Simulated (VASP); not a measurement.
Calculation: PBEsol GGA, VASP's PBE PAW potentials (set 64) (plane waves; VASP).

Input for VASP

INCAR:
```
! general
SYSTEM  = HgS
PREC    = Accurate
ENCUT   = 500
LREAL   = .FALSE.
LASPH   = .TRUE.

! electronic loop
EDIFF   = 1E-6
NELM    = 100
ALGO    = Normal
LMAXMIX = 6

! smearing
ISMEAR  = 1
SIGMA   = 0.1

! functional
GGA     = PS

! ions
IBRION  = 2
NSW     = 40
ISIF    = 3
EDIFFG  = -0.02
PSTRESS = 450

! output
LWAVE   = .FALSE.
LCHARG  = .FALSE.
```

POSCAR:
```
HgS
1
   -0.0000000000     2.6357459150     2.6357459150
    2.6357459150    -0.0000000000     2.6357459150
    2.6357459150     2.6357459150    -0.0000000000
Hg S
1 1
Direct
  0.0000000000   0.0000000000   0.0000000000
  0.2500000000   0.2500000000   0.2500000000
```

KPOINTS:
```
Automatic mesh
0
Gamma
12 12 12
0 0 0
```

POTCAR, in this order: Hg S (PBE.64 set). Program: vasp_std.

The resulting files:

OSZICAR:
```
       N       E                     dE             d eps       ncg     rms          rms(c)
DAV:   1     0.117551768487E+03    0.11755E+03   -0.92983E+03  1920   0.128E+03
DAV:   2    -0.897540268777E-01   -0.11764E+03   -0.11213E+03  2102   0.301E+02
DAV:   3    -0.432589607432E+01   -0.42361E+01   -0.42169E+01  2282   0.594E+01
DAV:   4    -0.435612941322E+01   -0.30233E-01   -0.30228E-01  2067   0.518E+00
DAV:   5    -0.435649211706E+01   -0.36270E-03   -0.36270E-03  2262   0.572E-01    0.235E+01
DAV:   6    -0.384617066158E+01    0.51032E+00   -0.99816E-01  2643   0.171E+01    0.159E+01
DAV:   7    -0.381511237505E+01    0.31058E-01   -0.36616E-01  1957   0.561E+00    0.347E+00
DAV:   8    -0.380630919469E+01    0.88032E-02   -0.56496E-02  2042   0.372E+00    0.516E-01
DAV:   9    -0.380601036311E+01    0.29883E-03   -0.56019E-03  2062   0.964E-01    0.104E-01
DAV:  10    -0.380602506956E+01   -0.14706E-04   -0.10870E-04  2157   0.112E-01    0.444E-02
DAV:  11    -0.380602997779E+01   -0.49082E-05   -0.65749E-06  2072   0.275E-02    0.595E-03
DAV:  12    -0.380603050204E+01   -0.52425E-06   -0.52730E-07  1301   0.106E-02
   1 F= 0.64798756E+01 E0= 0.64798283E+01  d E =0.647988E+01
```

OUTCAR:
```
------------------------ aborting loop because EDIFF is reached ----------------------------------------
  FORCE on cell =-STRESS in cart. coord.  units (eV):
  Direction    XX          YY          ZZ          XY          YZ          ZX
  --------------------------------------------------------------------------------------
  Total       10.2990967     10.2990967     10.2990967     -0.0000000      0.0000000      0.0000000
  in kB      450.5770809    450.5770809    450.5770809     -0.0000000      0.0000000      0.0000000
  external PRESSURE =       0.5770809 kB  Pullay stress =     450.0000000 kB
  volume of cell :       36.62
      direct lattice vectors                 reciprocal lattice vectors
     0.000000000  2.635745915  2.635745915    -0.189699621  0.189699621  0.189699621
     2.635745915  0.000000000  2.635745915     0.189699621 -0.189699621  0.189699621
     2.635745915  2.635745915  0.000000000     0.189699621  0.189699621 -0.189699621
  FREE ENERGIE OF THE ION-ELECTRON SYSTEM (eV)
  ---------------------------------------------------
  free  energy   TOTEN  =        -3.8060305020 eV

  energy  without entropy=       -3.8061723132  energy(sigma->0) =       -3.80607777
  enthalpy is  TOTEN    =         6.4798755510 eV   P V=       10.2859060530

 reached required accuracy - stopping structural energy minimisation
```
(Selected blocks of OUTCAR.)

The structure was generated: HgS was put into the zinc blende type (F-43m), which need not be its known phase. It was relaxed first under an external pressure of 45 GPa.
